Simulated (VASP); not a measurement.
## BaBr$_{2}$ (strained 3R (MoS2) bulk): a r²SCAN single-point calculation in VASP

INCAR

```
NELM = 120
PREC = Accurate
ISMEAR = 0
LWAVE = .FALSE.
ENCUT = 520
SIGMA = 0.01
LREAL = .FALSE.
ALGO = Normal
NSW = 0
NBANDS = 19
LELF = .TRUE.
EDIFF = 1E-7
LASPH = .TRUE.
ISIF = 2
LCHARG = .TRUE.
METAGGA = R2SCAN
IBRION = -1
```

KPOINTS

```
KPOINTS created by Atomic Simulation Environment
0
Gamma
6 6 6
0 0 0
```

KPOINTS_OPT

```
special points
8
Reciprocal
0.0000000000 0.0000000000 0.0000000000 1
-0.5000000000 -0.5000000000 -0.5000000000 1
-0.5000000000 -0.1947685735 -0.8052314265 1
-0.1947685735 0.1947685735 -0.5000000000 1
0.0000000000 0.0000000000 -0.5000000000 1
0.0000000000 0.3473842868 -0.3473842868 1
-0.3473842868 0.0000000000 -0.6526157132 1
-0.5000000000 0.0000000000 -0.5000000000 1
```

POSCAR

```
Ba Br
 1.0000000000000000
     2.3368638466051839    1.3491889708174432    6.4408168103833336
    -2.3368638466051839    1.3491889708174432    6.4408168103833336
     0.0000000000000000   -2.6983779418735780    6.4408168103333336
 Ba  Br
   1   2
Cartesian
 -0.0000000000000000 -0.0000000000001203  0.0097401786341342
 -0.0000000000000000 -0.0000000001018534  8.2451697506125541
  0.0000000000000000 -0.0000000000571543  4.6267236921307280
```

VASP ran with the recommended PBE PAW datasets (24 valence electrons in the cell).

Command

```
mpirun -np 1 vasp_std
```

OSZICAR

```
N       E                     dE             d eps       ncg     rms          rms(c)
DAV:   1     0.109576238244E+03    0.10958E+03   -0.10257E+04  1216   0.109E+03
DAV:   2    -0.524952850654E+02   -0.16207E+03   -0.15772E+03  1624   0.197E+02
DAV:   3    -0.651775816670E+02   -0.12682E+02   -0.12636E+02  1490   0.619E+01
DAV:   4    -0.654614393418E+02   -0.28386E+00   -0.28344E+00  1816   0.866E+00
DAV:   5    -0.654649806279E+02   -0.35413E-02   -0.35409E-02  1537   0.801E-01    0.433E+00
DAV:   6    -0.598502366418E+02    0.56147E+01   -0.15277E+00  1528   0.773E+00    0.277E+00
DAV:   7    -0.598011864764E+02    0.49050E-01   -0.54634E-01  1591   0.374E+00    0.109E+00
DAV:   8    -0.598119523862E+02   -0.10766E-01   -0.24440E-02  1406   0.104E+00    0.535E-01
DAV:   9    -0.598183394671E+02   -0.63871E-02   -0.87124E-03  1258   0.650E-01    0.107E-01
DAV:  10    -0.598189448437E+02   -0.60538E-03   -0.87531E-04  1535   0.181E-01    0.651E-02
DAV:  11    -0.598193950583E+02   -0.45021E-03   -0.45754E-04  1258   0.152E-01    0.145E-02
DAV:  12    -0.598193952841E+02   -0.22586E-06   -0.19128E-05  1630   0.271E-02    0.451E-03
DAV:  13    -0.598193968755E+02   -0.15914E-05   -0.32337E-06  1342   0.113E-02    0.378E-03
DAV:  14    -0.598193966711E+02    0.20437E-06   -0.12316E-06  1623   0.600E-03    0.878E-04
DAV:  15    -0.598193966451E+02    0.26000E-07   -0.89125E-08  1062   0.202E-03
   1 F= -.59819397E+02 E0= -.59819397E+02  d E =-.303409E-44
       N       E                     dE             ncg
DAV:   1     0.803984163750E+03   -0.44322E+04      304
DAV:   2    -0.501647187556E+03   -0.13056E+04      414
DAV:   3    -0.598223946506E+03   -0.96577E+02      378
DAV:   4    -0.600229774205E+03   -0.20058E+01      473
DAV:   5    -0.600244833684E+03   -0.15059E-01      418
DAV:   6    -0.600245110099E+03   -0.27642E-03      468
DAV:   7    -0.600245110924E+03   -0.82541E-06      402
DAV:   8    -0.600245110931E+03   -0.66620E-08      364
```

From OUTCAR

```
k-points           NKPTS =     32   k-points in BZ     NKDIM =     32   number of bands    NBANDS=     19

   NELECT =      24.0000    total number of electrons

   dimension x,y,z NGX =    54 NGY =   54 NGZ =   54
   dimension x,y,z NGXF=   108 NGYF=  108 NGZF=  108

  energy-cutoff  :      520.00
  volume of cell :      121.84
      direct lattice vectors                 reciprocal lattice vectors
     2.336863847  1.349188971  6.440816810     0.213961973  0.123531003  0.051753270
    -2.336863847  1.349188971  6.440816810    -0.213961973  0.123531003  0.051753270
     0.000000000 -2.698377942  6.440816810     0.000000000 -0.247062006  0.051753270

 k-points in reciprocal lattice and weights: KPOINTS created by Atomic Simulation Env
   0.00000000  0.00000000  0.00000000       0.005
   0.16666667 -0.00000000  0.00000000       0.028
   0.33333333  0.00000000  0.00000000       0.028
   0.50000000  0.00000000  0.00000000       0.014
   0.16666667  0.16666667  0.00000000       0.028
   0.33333333  0.16666667  0.00000000       0.056
   0.50000000  0.16666667  0.00000000       0.056
  -0.33333333  0.16666667  0.00000000       0.056
   ...

 E-fermi :  -0.5569

 k-point     1 :       0.0000    0.0000    0.0000
  band No.  band energies     occupation
      1     -27.9060      2.00000
      2     -14.4289      2.00000
      3     -14.4032      2.00000
      4     -12.6179      2.00000
      5     -12.6179      2.00000
      6     -12.1630      2.00000
      7      -3.1912      2.00000
      8      -1.9188      2.00000
      9      -1.9188      2.00000
     10      -1.8965      2.00000
     11      -1.8965      2.00000
     12      -0.6528      2.00000
     13       3.3755      0.00000
     14       4.8581      0.00000
     15       5.0519      0.00000
     16       5.0519      0.00000
     17       5.4636      0.00000
     18       5.4636      0.00000
     19       6.8759      0.00000

 k-point     2 :       0.1667   -0.0000    0.0000
  band No.  band energies     occupation
      1     -27.9007      2.00000
      2     -14.4981      2.00000
      3     -14.3456      2.00000
      4     -12.6368      2.00000
      5     -12.5595      2.00000
      6     -12.2599      2.00000
      7      -3.0634      2.00000
      8      -2.1814      2.00000
      9      -2.0179      2.00000
     10      -1.8748      2.00000
     11      -1.8155      2.00000
     12      -0.7716      2.00000
     13       3.7612      0.00000
     14       4.5072      0.00000
     15       5.2574      0.00000
     16       5.2845      0.00000
     17       5.5819      0.00000
     18       5.7512      0.00000
     19       7.6780      0.00000

 k-point     3 :       0.3333    0.0000    0.0000
  band No.  band energies     occupation
      1     -27.8900      2.00000
      2     -14.6247      2.00000
      3     -14.2168      2.00000
      4     -12.6741      2.00000
      5     -12.4751      2.00000
      6     -12.4418      2.00000
      7      -2.9121      2.00000
      8      -2.5069      2.00000
      9      -2.1943      2.00000
     10      -1.8727      2.00000
     11      -1.6634      2.00000
     12      -0.9497      2.00000
     13       3.5020      0.00000
     14       5.2172      0.00000
     15       5.6800      0.00000
     16       5.8763      0.00000
     17       6.2689      0.00000
     18       6.3497      0.00000
     19       8.1868      0.00000

 k-point     4 :       0.5000    0.0000    0.0000
  band No.  band energies     occupation
      1     -27.8846      2.00000
      2     -14.6844      2.00000
      3     -14.1408      2.00000
      4     -12.6924      2.00000
      5     -12.5849      2.00000
      6     -12.3939      2.00000
      7      -2.9218      2.00000
      8      -2.5900      2.00000
      9      -2.2762      2.00000
     10      -1.8681      2.00000
     11      -1.5889      2.00000
     12      -1.0111      2.00000
     13       3.5064      0.00000
     14       5.3574      0.00000
     15       5.8187      0.00000
     16       6.3283      0.00000
     17       6.6293      0.00000
     18       7.0459      0.00000
     19       8.2325      0.00000

 k-point     5 :       0.1667    0.1667    0.0000
  band No.  band energies     occupation
      1     -27.9007      2.00000
      2     -14.4996      2.00000
      3     -14.3446      2.00000
      4     -12.6370      2.00000
      5     -12.5580      2.00000
      6     -12.2615      2.00000
      7      -3.0248      2.00000
      8      -2.0796      2.00000
      9      -2.0419      2.00000
     10      -1.9893      2.00000
     11      -1.7771      2.00000
     12      -0.8351      2.00000
     13       3.8000      0.00000
     14       4.5443      0.00000
     15       5.1822      0.00000
     16       5.3005      0.00000
     17       5.5706      0.00000
     18       5.7049      0.00000
     19       7.6197      0.00000

 k-point     6 :       0.3333    0.1667    0.0000
  band No.  band energies     occupation
      1     -27.8927      2.00000
      2     -14.5784      2.00000
      3     -14.2704      2.00000
      4     -12.6892      2.00000
      5     -12.4510      2.00000
      6     -12.4115      2.00000
      7      -2.8463      2.00000
      8      -2.4162      2.00000
      9      -2.1888      2.00000
     10      -1.8610      2.00000
     11      -1.7314      2.00000
     12      -0.9981      2.00000
     13       3.5568      0.00000
     14       5.1191      0.00000
     15       5.4041      0.00000
     16       5.6597      0.00000
     17       6.0595      0.00000
     18       6.2491      0.00000
     19       8.2232      0.00000

 k-point     7 :       0.5000    0.1667    0.0000
  band No.  band energies     occupation
      1     -27.8846      2.00000
      2     -14.6667      2.00000
      3     -14.1583      2.00000
      4     -12.7501      2.00000
      5     -12.5818      2.00000
      6     -12.3399      2.00000
      7      -2.7588      2.00000
      8      -2.6313      2.00000
      9      -2.3512      2.00000
     10      -1.7613      2.00000
     11      -1.6898      2.00000
     12      -1.0821      2.00000
     13       3.5024      0.00000
     14       5.3464      0.00000
     15       5.5736      0.00000
     16       6.2994      0.00000
     17       6.5635      0.00000
     18       7.5213      0.00000
     19       8.0566      0.00000

 k-point     8 :      -0.3333    0.1667    0.0000
  band No.  band energies     occupation
      1     -27.8847      2.00000
      2     -14.6776      2.00000
      3     -14.1398      2.00000
      4     -12.7500      2.00000
      5     -12.5854      2.00000
      6     -12.3454      2.00000
      7      -2.8381      2.00000
      8      -2.5828      2.00000
      9      -2.2692      2.00000
     10      -1.8876      2.00000
     11      -1.6486      2.00000
     12      -1.0419      2.00000
     13       3.5034      0.00000
     14       5.4071      0.00000
     15       5.6817      0.00000
     16       6.1690      0.00000
     17       6.5694      0.00000
     18       7.4883      0.00000
     19       8.0699      0.00000

 k-point     9 :      -0.1667    0.1667    0.0000
  band No.  band energies     occupation
      1     -27.8927      2.00000
      2     -14.5961      2.00000
      3     -14.2449      2.00000
      4     -12.6891      2.00000
      5     -12.4587      2.00000
      6     -12.4123      2.00000
      7      -2.9348      2.00000
      8      -2.3746      2.00000
      9      -2.1265      2.00000
     10      -1.9783      2.00000
     11      -1.7037      2.00000
     12      -0.9015      2.00000
     13       3.5891      0.00000
     14       5.2837      0.00000
     15       5.3946      0.00000
     16       5.5388      0.00000
     17       6.0961      0.00000
     18       6.1421      0.00000
     19       8.2663      0.00000

 k-point    10 :       0.3333    0.3333    0.0000
  band No.  band energies     occupation
      1     -27.8900      2.00000
      2     -14.5918      2.00000
      3     -14.2614      2.00000
      4     -12.6747      2.00000
      5     -12.4702      2.00000
      6     -12.4365      2.00000
      7      -2.8113      2.00000
      8      -2.3079      2.00000
      9      -2.0628      2.00000
     10      -2.0458      2.00000
     11      -1.7877      2.00000
     12      -1.1440      2.00000
     13       3.4858      0.00000
     14       5.2285      0.00000
     15       5.5466      0.00000
     16       5.6795      0.00000
     17       6.3373      0.00000
     18       6.5529      0.00000
     19       8.0785      0.00000

 ...

  Total        0.4863676      0.4863676      0.6445629      0.0000000     -0.0000000     -0.0000000
  in kB        6.3955340      6.3955340      8.4757378      0.0000000     -0.0000000     -0.0000000
  external PRESSURE =       7.0889353 kB  Pullay stress =       0.0000000 kB

 POSITION                                       TOTAL-FORCE (eV/Angst)
 -----------------------------------------------------------------------------------
      0.00000     -0.00000      0.00974         0.000000      0.000000     -0.003680
      0.00000     -0.00000      8.24517         0.000000     -0.000000      0.052325
      0.00000     -0.00000      4.62672         0.000000      0.000000     -0.048645
 -----------------------------------------------------------------------------------
    total drift:                                0.000000     -0.000000     -0.000023

  FREE ENERGIE OF THE ION-ELECTRON SYSTEM (eV)
  ---------------------------------------------------
  free  energy   TOTEN  =       -59.8193966451 eV

  energy  without entropy=      -59.8193966451  energy(sigma->0) =      -59.81939665
```

```json
{
  "gap between bands v and c": "4.00 eV",
  "least direct gap": "4.03 eV",
  "pressure": "0.7 GPa",
  "largest force": "0.05 eV/Å"
}
```

Band v is the last that the valence electrons fill when counted band by band, and c is the next.

The run took about 6.2 min on one core of a shared host (Intel Xeon 6975P-C) and held 0.51 GiB at most.
